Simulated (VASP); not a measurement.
A convergence study with VASP on Re (hcp): one setting is varied, all else stays as given below, so the limit is that of these other settings. The cell's lengths are 1 % over those of the tabulated start and one atom is moved, so it is off equilibrium.

```xyz
2
Lattice="1.3938 -2.4141 0.0000 1.3938 2.4141 0.0000 0.0000 0.0000 4.5046" Properties=species:S:1:pos:R:3 pbc="T T T"
Re     1.3938     0.8047     1.1261
Re     1.4544    -0.8047     3.3784
```

Level of theory: PBE GGA, VASP's PBE PAW potentials (set 64) (plane waves; VASP). The tightest run used: 650 eV cut-off, 17×17×9 Γ-centred mesh, first-order Methfessel-Paxton smearing of 0.10 eV, potentials Re.

The reference is ENCUT = 650, which took about 10 core-minutes. The timings are rough (shared machines, no repeats); factors under 2 mean little.

Of the settings ENCUT = 150; ENCUT = 200; ENCUT = 250; ENCUT = 300; ENCUT = 350; ENCUT = 400; ENCUT = 450; ENCUT = 500; ENCUT = 550; ENCUT = 600; ENCUT = 650, which is the lowest that keeps the difference from the reference in the stress, largest component (GPa) within 0.5 from there on, and what does it cost?

ENCUT = 400; its cost over the reference is within a factor of 2.
```csv
setting,"difference in the stress, largest component (GPa)",cost over the reference
ENCUT = 150,223.49,about 1/6
ENCUT = 200,15.81,about 1/5
ENCUT = 250,1.78,about 1/4
ENCUT = 300,2.06,about 1/3
ENCUT = 350,0.89,within a factor of 2
ENCUT = 400,0.14,within a factor of 2
ENCUT = 450,0.06,within a factor of 2
ENCUT = 500,0.15,within a factor of 2
ENCUT = 550,0.12,within a factor of 2
ENCUT = 600,0.05,within a factor of 2
ENCUT = 650,0.00,reference
```

Left out are rungs that failed or repeat a setting and relaxations that didn't move; long series are thinned to 24 rows.

The compound is Re in the hcp structure. The cell was not relaxed at this level, it is distorted from the ideal structure.
